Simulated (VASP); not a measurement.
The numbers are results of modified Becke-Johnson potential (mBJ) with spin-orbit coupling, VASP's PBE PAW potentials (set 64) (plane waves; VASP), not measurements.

VASP input:

### KPOINTS
```
Automatic mesh
0
Gamma
4 4 4
0 0 0
```

### KPOINTS_OPT
```
k-points along high-symmetry lines
7
Line-mode
Reciprocal
  0.000000   0.000000   0.000000 ! GAMMA
  0.500000   0.000000   0.000000 ! M

  0.500000   0.000000   0.000000 ! M
  0.333333   0.333333   0.000000 ! K

  0.333333   0.333333   0.000000 ! K
  0.000000   0.000000   0.000000 ! GAMMA

  0.000000   0.000000   0.000000 ! GAMMA
  0.000000   0.000000   0.500000 ! A

  0.000000   0.000000   0.500000 ! A
  0.500000   0.000000   0.500000 ! L

  0.500000   0.000000   0.500000 ! L
  0.333333   0.333333   0.500000 ! H

  0.333333   0.333333   0.500000 ! H
  0.000000   0.000000   0.500000 ! A

  0.500000   0.000000   0.500000 ! L
  0.500000   0.000000   0.000000 ! M

  0.333333   0.333333   0.500000 ! H
  0.333333   0.333333   0.000000 ! K
```

INCAR:
```
# general
SYSTEM     = Te
PREC       = Accurate
ENCUT      = 350   # plane-wave cut-off (eV)
LREAL      = .False.   # projection in real space or not
LASPH      = .True.   # aspherical one-centre terms

# electronic loop
EDIFF      = 1E-6   # SCF stop (eV)
NELM       = 200   # most electronic steps
ALGO       = Normal   # blocked Davidson
LMAXMIX    = 4   # l cut-off of mixed one-centre charges
LMIXTAU    = .True.

# smearing
ISMEAR     = 0   # Gaussian
SIGMA      = 0.05   # width (eV)

# functional
METAGGA    = MBJ
GGA_COMPAT = .False.

# spin
MAGMOM     = 9*0
LSORBIT    = .True.

# ions
ISIF       = 0

# output
LWAVE      = .False.
LCHARG     = .False.
```

File POSCAR:
```
Te
1
    2.2668980622    -3.9263823035     0.0000000000
    2.2668980622     3.9263823035     0.0000000000
    0.0000000000     0.0000000000     5.9566657327
Te
3
Direct
  1.0000000000   0.2663285735   0.6666670000
  0.7336714265   0.7336714265   0.0000000000
  0.2663285735   1.0000000000   0.3333330000
```

POTCAR, in this order: Te (PBE.64 set). Program: vasp_ncl. Read from the step before: WAVECAR.

The resulting files:

File OSZICAR:
```
       N       E                     dE             d eps       ncg     rms          rms(c)
DAV:   1     0.972700936475E+03    0.97270E+03   -0.55882E-01   832   0.524E+00    0.142E+00
DAV:   2     0.972728975284E+03    0.28039E-01   -0.90547E-01   844   0.588E+00    0.243E+00
DAV:   3     0.972739838546E+03    0.10863E-01   -0.57234E-02   838   0.143E+00    0.255E+00
DAV:   4     0.972750379103E+03    0.10541E-01   -0.32207E-03   840   0.400E-01    0.235E+00
DAV:   5     0.972792389016E+03    0.42010E-01   -0.46878E-03   884   0.454E-01    0.149E+00
DAV:   6     0.972985057472E+03    0.19267E+00   -0.19750E-02   848   0.971E-01    0.185E+00
DAV:   7     0.972981246039E+03   -0.38114E-02   -0.53452E-03   854   0.483E-01    0.158E+00
DAV:   8     0.972934692640E+03   -0.46553E-01   -0.74365E-04   860   0.222E-01    0.176E+00
DAV:   9     0.973010071818E+03    0.75379E-01   -0.17667E-03   832   0.338E-01    0.390E-01
DAV:  10     0.973006756414E+03   -0.33154E-02   -0.15178E-03   832   0.316E-01    0.144E-01
DAV:  11     0.973025877780E+03    0.19121E-01   -0.65331E-04   836   0.176E-01    0.109E-01
DAV:  12     0.973005612446E+03   -0.20265E-01   -0.21280E-04   848   0.104E-01    0.964E-02
DAV:  13     0.973011711275E+03    0.60988E-02   -0.66048E-05   844   0.597E-02    0.370E-02
DAV:  14     0.973011983054E+03    0.27178E-03   -0.48714E-06   848   0.188E-02    0.285E-02
DAV:  15     0.973013254220E+03    0.12712E-02   -0.45849E-06   838   0.153E-02    0.126E-02
DAV:  16     0.973013818384E+03    0.56416E-03   -0.13165E-06   570   0.796E-03    0.101E-02
DAV:  17     0.973014461824E+03    0.64344E-03   -0.30608E-07   422   0.421E-03    0.486E-03
DAV:  18     0.973014874378E+03    0.41255E-03   -0.14294E-07   422   0.334E-03    0.165E-03
DAV:  19     0.973015202221E+03    0.32784E-03   -0.24803E-07   422   0.363E-03    0.327E-04
DAV:  20     0.973015169816E+03   -0.32406E-04   -0.38106E-08   422   0.160E-03    0.195E-04
DAV:  21     0.973015201485E+03    0.31669E-04   -0.10986E-08   422   0.881E-04    0.291E-04
DAV:  22     0.973015200097E+03   -0.13874E-05   -0.32772E-09   422   0.497E-04    0.348E-04
DAV:  23     0.973015241867E+03    0.41770E-04   -0.43057E-09   422   0.597E-04    0.571E-04
DAV:  24     0.973015235674E+03   -0.61925E-05   -0.87700E-10   422   0.305E-04    0.425E-04
DAV:  25     0.973015230010E+03   -0.56649E-05   -0.28966E-10   422   0.222E-04    0.321E-04
DAV:  26     0.973015226781E+03   -0.32289E-05   -0.98197E-11   422   0.180E-04    0.254E-04
DAV:  27     0.973015218506E+03   -0.82748E-05   -0.15532E-10   422   0.179E-04    0.136E-04
DAV:  28     0.973015217345E+03   -0.11609E-05   -0.43864E-11   422   0.166E-04    0.105E-04
DAV:  29     0.973015215673E+03   -0.16723E-05   -0.76137E-12   422   0.165E-04    0.844E-05
DAV:  30     0.973015213261E+03   -0.24114E-05   -0.79534E-12   422   0.169E-04    0.484E-05
DAV:  31     0.973015212175E+03   -0.10858E-05   -0.14421E-11   422   0.168E-04    0.336E-05
DAV:  32     0.973015209677E+03   -0.24979E-05   -0.17639E-11   422   0.172E-04    0.121E-05
DAV:  33     0.973015207387E+03   -0.22902E-05   -0.89875E-12   422   0.173E-04    0.106E-05
DAV:  34     0.973015206818E+03   -0.56954E-06   -0.19394E-11   422   0.172E-04
   1 F= 0.97301521E+03 E0= 0.97301521E+03  d E =-.312805E-13  mag=     0.0000     0.0000    -0.0000
       N       E                     dE             ncg
       N       E                     dE             ncg
       N       E                     dE             ncg
       N       E                     dE             ncg
```

**OUTCAR**
```
------------------------ aborting loop because EDIFF is reached ----------------------------------------
  volume of cell :      106.04
      direct lattice vectors                 reciprocal lattice vectors
     2.266898062 -3.926382304  0.000000000     0.220565719 -0.127343687  0.000000000
     2.266898062  3.926382304  0.000000000     0.220565719  0.127343687  0.000000000
     0.000000000  0.000000000  5.956665733     0.000000000  0.000000000  0.167879153
 POSITION                                       TOTAL-FORCE (eV/Angst)
 -----------------------------------------------------------------------------------
      0.60374      1.04571      3.97111         0.437613      0.757967      0.000000
      3.32632      0.00000      0.00000        -0.875225     -0.000000     -0.000000
      0.60374     -1.04571      1.98555         0.437613     -0.757967     -0.000000
 -----------------------------------------------------------------------------------
    total drift:                               -0.000164     -0.000000     -0.000000
  FREE ENERGIE OF THE ION-ELECTRON SYSTEM (eV)
  ---------------------------------------------------
  free  energy   TOTEN  =       973.0152068177 eV

  energy  without entropy=      973.0152068177  energy(sigma->0) =      973.01520682

     CMBJ =    1.0000

     CMBJA=   -0.0120

     CMBJB=    1.0230

     CMBJE=    0.5000

    CMBJ =    1.1965

 Ion:    1  E_soc:     -0.2301237

 Ion:    2  E_soc:     -0.2301237

 Ion:    3  E_soc:     -0.2301237
```
(Selected blocks of OUTCAR.)

### OUTCAR
```
 val. band max:        5.1762728709   @ k =   0.5000   0.0000   0.5000

 cond. band min:       5.8677656605   @ k =   0.0000   0.0000   0.5000


 Fermi energy:         5.4235955104

 k-point     1 :       0.0000    0.0000    0.0000
  band No.  band energies     occupation
      1      -7.9744      1.00000
      2      -7.9744      1.00000
      3      -4.8030      1.00000
      4      -4.8030      1.00000
      5      -4.8020      1.00000
      6      -4.8020      1.00000
      7       2.1704      1.00000
      8       2.1704      1.00000
      9       2.3487      1.00000
     10       2.3487      1.00000
     11       2.7717      1.00000
     12       2.7717      1.00000
     13       3.7130      1.00000
     14       3.7130      1.00000
     15       3.7379      1.00000
     16       3.7379      1.00000
     17       4.4930      1.00000
     18       4.4930      1.00000
     19       6.0729      0.00000
     20       6.0729      0.00000
     21       6.6692      0.00000
     22       6.6692      0.00000
     23       7.1645      0.00000
     24       7.1645      0.00000
     25      10.5985      0.00000
     26      10.6015      0.00000

 k-point     2 :       0.2500    0.0000    0.0000
  band No.  band energies     occupation
      1      -7.6116      1.00000
      2      -7.6112      1.00000
      3      -5.0032      1.00000
      4      -4.9979      1.00000
      5      -4.7250      1.00000
      6      -4.7210      1.00000
      7       0.8906      1.00000
      8       0.9526      1.00000
      9       1.4443      1.00000
     10       1.5894      1.00000
     11       1.9993      1.00000
     12       2.1945      1.00000
     13       3.7241      1.00000
     14       3.8382      1.00000
     15       4.1501      1.00000
     16       4.3721      1.00000
     17       4.4491      1.00000
     18       4.5969      1.00000
     19       6.2780      0.00000
     20       6.3488      0.00000
     21       6.5793      0.00000
     22       6.6186      0.00000
...
```

mBJ is a potential without an energy functional, so only the levels count. The band edges printed above are those of the 4×4×4 mesh, which misses H. On the band path both edges lie at H, at 5.46 and 5.72 eV, so the gap is direct and only 0.26 eV.

The compound is Te in the trig structure. It was relaxed first. The cell's shape comes from a PBE relaxation.
